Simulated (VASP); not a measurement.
# YSb (P4/nmm) in VASP: single point with PBE

Aim: the single point of YSb with PBE.

All numbers are computed with VASP 6.6.1; they aren't measurements. Logs are shortened: lines on timing, memory, paths and dates and some standing lists are left out, and cuts for length are marked.

## (1) The cell of the first run

It takes space group P4/nmm (No. 129, tetragonal). The conventional cell has a = 5.377 Å, b = 5.377 Å, c = 3.802 Å, α = 90.00°, β = 90.00°, γ = 90.00°. Within 4.3 Å of Y (site symmetry -4m2) lie 8 Sb at 3.25 to 3.34 Å and 6 Y at 3.80 Å. Sb (site symmetry 4mm) has 8 Y at 3.25 to 3.34 Å and 6 Sb at 3.80 to 3.81 Å within 4.3 Å.

## (2) Single point, PBE (atoms displaced along a vibrational mode)

INCAR reads:

```
  ALGO = Normal
  EDIFF = 1E-6
  ENCUT = 520
  GGA = PE
  ISIF = 2
  ISMEAR = 1
  LASPH = T
  LCHARG = F
  LREAL = F
  LWAVE = F
  NBANDS = 24
  NELM = 80
  PREC = Accurate
  SIGMA = 0.2
```

KPOINTS reads:

```
k-points
0
Gamma
  12 8 8
```

POSCAR reads:

```
YSb
1.0
   -3.8018318259      0.0000000000      0.0000000000
    0.0000000000     -3.8018318259     -3.8018318259
    0.0000000000     -3.8018318259      3.8018318259
Y Sb
2 2
Direct
    0.0000000000      0.5000000000      0.5000000000
    0.0000000000      1.0000000000      0.0000000000
    0.4789575122      0.0000000000      0.5000000000
    0.5210424878      0.5000000000      0.0000000000
```

Potentials or basis: VASP PAW PBE potentials, release 64 (Y_sv, Sb).

Started as:

```sh
> cat potpaw_PBE.64/Y_sv/POTCAR potpaw_PBE.64/Sb/POTCAR > POTCAR
> mpirun -np 1 vasp_std > vasp.out
```

OUTCAR:

```text
EDIFF = 1E-6
   ENCUT = 520
   GGA = PE
   ISIF = 2
   ISMEAR = 1
   LASPH = T
   LREAL = F
   NELM = 80
   PREC = Accurate

 ion  position               nearest neighbor table
   1  0.000  0.500  0.500-   3 3.25   4 3.25   4 3.25   3 3.25   4 3.34   4 3.34   3 3.34   3 3.34
                             2 3.80   2 3.80   2 3.80   2 3.80
   2  0.000  0.000  0.000-   3 3.25   4 3.25   3 3.25   4 3.25   4 3.34   4 3.34   3 3.34   3 3.34
                             1 3.80   1 3.80   1 3.80   1 3.80
   3  0.479  0.000  0.500-   1 3.25   2 3.25   2 3.25   1 3.25   1 3.34   2 3.34   2 3.34   1 3.34

   4  0.521  0.500  0.000-   1 3.25   2 3.25   1 3.25   2 3.25   1 3.34   2 3.34   1 3.34   2 3.34

  LATTYP: Found a simple tetragonal cell.
 ALAT       =     5.3766021300
 C/A-ratio  =     0.7071067812

  Lattice vectors:

 A1 = (   0.0000000000,  -3.8018318259,  -3.8018318259)
 A2 = (   0.0000000000,  -3.8018318259,   3.8018318259)
 A3 = (  -3.8018318259,   0.0000000000,   0.0000000000)

Analysis of symmetry for initial positions (statically):
=====================================================================
 Subroutine PRICEL returns:
 Original cell was already a primitive cell.

 Routine SETGRP: Setting up the symmetry group for a
 simple tetragonal supercell.

 Subroutine GETGRP returns: Found 16 space group operations
 (whereof  8 operations were pure point group operations)
 out of a pool of 16 trial point group operations.

The static configuration has the point symmetry D_2d.
 The point group associated with its full space group is D_4h.

Analysis of symmetry for dynamics (positions and initial velocities):
=====================================================================
 Subroutine PRICEL returns:
 Original cell was already a primitive cell.

 Routine SETGRP: Setting up the symmetry group for a
 simple tetragonal supercell.

 Subroutine GETGRP returns: Found 16 space group operations
 (whereof  8 operations were pure point group operations)
 out of a pool of 16 trial point group operations.

The dynamic configuration has the point symmetry D_2d.
 The point group associated with its full space group is D_4h.

 Subroutine INISYM returns: Found 16 space group operations
 (whereof  8 operations are pure point group operations),
 and found     1 'primitive' translations

----------------------------------------------------------------------------------------

                                     Primitive cell

  volume of cell :     109.9028

  direct lattice vectors                    reciprocal lattice vectors
    -3.801831826  0.000000000  0.000000000    -0.263031098  0.000000000  0.000000000
     0.000000000 -3.801831826 -3.801831826     0.000000000 -0.131515549 -0.131515549
     0.000000000 -3.801831826  3.801831826     0.000000000 -0.131515549  0.131515549

  length of vectors
     3.801831826  5.376602130  5.376602130     0.263031098  0.185991073  0.185991073

  position of ions in fractional coordinates (direct lattice)
     0.000000000  0.500000000  0.500000000
     0.000000000  0.000000000  0.000000000
     0.478957512  0.000000000  0.500000000
     0.521042488  0.500000000  0.000000000

  ion indices of the primitive-cell ions
   primitive index   ion index
                 1           1
                 2           2
                 3           3
                 4           4

----------------------------------------------------------------------------------------

 KPOINTS: k-points

Automatic generation of k-mesh.
 Grid dimensions read from file:
 generate k-points for:   12    8    8

 Generating k-lattice:

  Cartesian coordinates                     Fractional coordinates (reciprocal lattice)
    -0.021919258  0.000000000  0.000000000     0.083333333  0.000000000  0.000000000
     0.000000000 -0.016439444 -0.016439444     0.000000000  0.125000000  0.000000000
     0.000000000 -0.016439444  0.016439444     0.000000000  0.000000000  0.125000000

  Length of vectors
     0.021919258  0.023248884  0.023248884

  Shift w.r.t. Gamma in fractional coordinates (k-lattice)
     0.000000000  0.000000000  0.000000000

 Subroutine IBZKPT returns following result:
 ===========================================

 Found    105 irreducible k-points:

 Following reciprocal coordinates:
            Coordinates               Weight
  0.000000  0.000000  0.000000      1.000000
  0.083333  0.000000  0.000000      2.000000
  0.166667  0.000000  0.000000      2.000000
  0.250000  0.000000  0.000000      2.000000
  0.333333  0.000000  0.000000      2.000000
  0.416667  0.000000  0.000000      2.000000
[... 16 lines left out ...]
  0.083333  0.375000  0.000000      8.000000
  0.166667  0.375000  0.000000      8.000000
 [... further k-points ...]
   k-points           NKPTS =    105   k-points in BZ     NKDIM =    105   number of bands    NBANDS=     24
   number of dos      NEDOS =    301   number of ions     NIONS =      4
   total plane-waves  NPLWV =  44800
   dimension x,y,z NGX =    28 NGY =   40 NGZ =   40
   dimension x,y,z NGXF=    56 NGYF=   80 NGZF=   80
   ions per type =               2   2
   NGX,Y,Z   is equivalent  to a cutoff of  12.24, 12.37, 12.37 a.u.
   NGXF,Y,Z  is equivalent  to a cutoff of  24.49, 24.74, 24.74 a.u.
 SYSTEM =  unknown system
   PREC   = accura    normal or accurate (medium, high low for compatibility)
   ISTART =      0    job   : 0-new  1-cont  2-samecut
   ICHARG =      2    charge: 1-file 2-atom 10-const
   ISPIN  =      1    spin polarized calculation?
   LNONCOLLINEAR =      F non collinear calculations
   LSORBIT =      F    spin-orbit coupling
   LASPH  =      T    aspherical Exc in radial PAW
   ENCUT  =  520.0 eV  38.22 Ry    6.18 a.u.   7.07 10.00 10.00*2*pi/ulx,y,z
   NELM   =     80;   NELMIN=  2; NELMDL= -5     # of ELM steps
   EDIFF  = 0.1E-05   stopping-criterion for ELM
   LREAL  =      F    real-space projection
   EDIFFG = 0.1E-04   stopping-criterion for IOM
   NSW    =      0    number of steps for IOM
   IBRION =     -1    ionic relax: 0-MD 1-quasi-New 2-CG
   NFREE  =      0    steps in history (QN), initial steepest desc. (CG)
   ISIF   =      2    stress and relaxation
   ISYM   =      2    0-nonsym 1-usesym 2-fastsym
   POTIM  = 0.5000    time-step for ionic-motion
   TEBEG  =    0.0;   TEEND  =   0.0 temperature during run
   PSTRESS=    0.0 pullay stress
   NELECT =      32.0000    total number of electrons
   NUPDOWN=      -1.0000    fix difference up-down
   EMIN   =  10.00;   EMAX   =-10.00  energy-range for DOS
   EFERMI =   0.00;   METHOD = LEGACY
   ISMEAR =     1;   SIGMA  =   0.20  broadening in eV -4-tet -1-fermi 0-gaus
   EFERMI_NEDOS =   21; number of points for ismear=-14 and -15
   IALGO  =     38    algorithm
   IMIX   =      4    mixing-type and parameters
     AMIX     =   0.40;   BMIX     =  1.00
     AMIX_MAG =   1.60;   BMIX_MAG =  1.00
  volume/ion in A,a.u.               =      27.48       185.42
  Fermi-wavevector in a.u.,A,eV,Ry     =   1.085064  2.050473 16.019001  1.177363
  Thomas-Fermi vector in A             =   2.221169
   LORBIT       =      0    0 simple, 1 ext, 2 COOP (PROOUT), +10 PAW based schemes
   GGA     = PE    functional components
   LHFCALC =     F    Hartree Fock is set to
   AEXX    =    0.0000 exact exchange contribution
   IVDW    =     0    specifies the selected vdW correction
   LEPSILON=     F    determine dielectric tensor
   LRPA    =     F    only Hartree local field effects (RPA)
 non-spin polarized calculation
 Methfessel and Paxton  Order N= 1 SIGMA  =   0.20
  energy-cutoff  :      520.00
  volume of cell :      109.90
 maximum number of plane-waves:      2996
   NGX = 15   NGY = 19   NGZ = 19

 number of electron      31.9999997 magnetization

 Free energy of the ion-electron system (eV)
  ---------------------------------------------------
  ext. energy  EPLUGINS =         0.00000000
  ---------------------------------------------------
  free energy    TOTEN  =       -24.45805055 eV

  energy without entropy =      -24.46398204  energy(sigma->0) =      -24.46002771

 E-fermi :   6.2334     XC(G=0): -10.0940

 val. band max:        6.2248229772   @ k =   0.0000   0.3750   0.2500
 cond. band min:       6.2382285423   @ k =   0.4167   0.0000   0.0000
 fundamental gap:      0.0134055650
 Fermi energy:         6.2334240875

 k-point     1 :       0.0000    0.0000    0.0000
  band No.  band energies     occupation
      1     -36.9593      2.00000
      2     -36.9381      2.00000
      3     -17.0275      2.00000
      4     -17.0275      2.00000
      5     -16.8709      2.00000
      6     -16.8679      2.00000
[... 16 lines left out ...]
     23       9.2864     -0.00000
     24       9.2985     -0.00000

 k-point     2 :       0.0833    0.0000    0.0000
  band No.  band energies     occupation
      1     -36.9585      2.00000
      2     -36.9374      2.00000
      3     -17.0255      2.00000
      4     -17.0255      2.00000
      5     -16.8842      2.00000
      6     -16.8666      2.00000
[... 16 lines left out ...]
     23       9.4272     -0.00000
     24       9.4272     -0.00000

 k-point     3 :       0.1667    0.0000    0.0000
  band No.  band energies     occupation
      1     -36.9566      2.00000
      2     -36.9356      2.00000
      3     -17.0202      2.00000
      4     -17.0202      2.00000
      5     -16.9204      2.00000
      6     -16.8779      2.00000
[... 16 lines left out ...]
     23       9.8006     -0.00000
     24       9.8006     -0.00000
[... 514 lines left out ...]
 k-point    23 :       0.0833    0.3750    0.0000
  band No.  band energies     occupation
      1     -36.9520      2.00000
      2     -36.9439      2.00000
      3     -16.9845      2.00000
      4     -16.9768      2.00000
      5     -16.9239      2.00000
      6     -16.9160      2.00000
[... 16 lines left out ...]
     23       9.2594     -0.00000
     24       9.7060     -0.00000

 k-point    24 :       0.1667    0.3750    0.0000
  band No.  band energies     occupation
      1     -36.9501      2.00000
      2     -36.9420      2.00000
      3     -16.9797      2.00000
      4     -16.9720      2.00000
      5     -16.9211      2.00000
      6     -16.9118      2.00000
[... 16 lines left out ...]
     23       9.8507     -0.00000
     24      10.0748     -0.00000

 [... further k-points ...]
[... 5 lines left out ...]
  --------------------------------------------------------------------------------------
  -------------------------------------------------------------------------------------
  Total        0.0146213      0.1738130      0.1738130      0.0000000      0.0000000     -0.0000000
  in kB        0.2131511      2.5338695      2.5338695      0.0000000      0.0000000     -0.0000000
  external PRESSURE =       1.7602967 kB  Pullay stress =       0.0000000 kB

 VOLUME and BASIS-vectors are now :
 -----------------------------------------------------------------------------
  energy-cutoff  :      520.00
  volume of cell :      109.90
      direct lattice vectors                 reciprocal lattice vectors
    -3.801831826  0.000000000  0.000000000    -0.263031098  0.000000000  0.000000000
     0.000000000 -3.801831826 -3.801831826     0.000000000 -0.131515549 -0.131515549
     0.000000000 -3.801831826  3.801831826     0.000000000 -0.131515549  0.131515549

 POSITION                                       TOTAL-FORCE (eV/Angst)
 -----------------------------------------------------------------------------------
      0.00000     -3.80183      0.00000         0.000000      0.000000      0.000000
      0.00000      0.00000      0.00000         0.000000      0.000000      0.000000
     -1.82092     -1.90092      1.90092         0.192814      0.000000     -0.000000
     -1.98092     -1.90092     -1.90092        -0.192814     -0.000000     -0.000000
 -----------------------------------------------------------------------------------
    total drift:                                0.000000     -0.000000      0.000000

  FREE ENERGIE OF THE ION-ELECTRON SYSTEM (eV)
  ---------------------------------------------------
  free  energy   TOTEN  =       -24.4580505470 eV

  energy  without entropy=      -24.4639820391  energy(sigma->0) =      -24.46002771
```

Wall time 3.9 min (1 thread of Intel Xeon Platinum 8259CL at 2.50GHz (Skylake/Cascade Lake), shared host); peak memory 0.4 GiB.

Results:

```
Free energy            : -24.4581 eV
Pressure               : 0.2 GPa
Largest force          : 0.193 eV/Å
Band gap on the k mesh : zero (bands 16 and 17 overlap by 0.59 eV)
```

Forces in eV/Å, atoms in the order of the input:
```
Y    0.000  0.000  0.000
Y    0.000  0.000  0.000
Sb   0.193  0.000  0.000
Sb  -0.193  0.000  0.000
```

Levels at points of the mesh, in eV from the Fermi level:
```tsv
k point	band 13	band 14	band 15	band 16	band 17	band 18	band 19	band 20
(0.00, 0.00, 0.00)	-0.88	-0.69	-0.65	0.33	0.33	0.38	1.66	1.66
(0.50, 0.00, 0.00)	-3.77	-3.77	-0.71	-0.71	0.07	2.78	2.78	2.79
(0.00, 0.50, 0.00)	-2.38	-2.38	-0.08	-0.08	0.41	0.41	2.22	2.22
(0.50, 0.50, 0.00)	-2.61	-2.61	-1.07	-1.07	0.92	0.92	1.06	1.06
(0.00, 0.50, 0.50)	-0.71	-0.71	-0.69	-0.69	0.06	0.06	3.24	3.24
(0.50, 0.50, 0.50)	-3.13	-3.13	-0.92	-0.92	1.62	1.62	1.63	1.63
```

Caveat: the cell differs from its parent crystal (atoms displaced along a vibrational mode); spin-orbit coupling is left out, which moves the levels of the heavy elements.
